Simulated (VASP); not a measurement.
All values below come from r2SCAN meta-GGA, VASP's PBE PAW potentials (set 64) (plane waves; VASP).

Gaps are without spin-orbit coupling.

```json
{
 "volume_per_atom": "10.32 Å^3/atom",
 "band gap (over mesh and band path)": "2.61 eV",
 "smallest direct gap (over mesh and band path)": "3.79 eV"
}
```

Task: Which relaxed crystal gives these values?
A. BeBr2, Ibam (72)
B. SiC (4H polytype), P6_3mc (186)
C. SrBrF, P4/nmm (129)
D. BP, P6_3mc (186)

Result: B, SiC (4H polytype), P6_3mc (186)
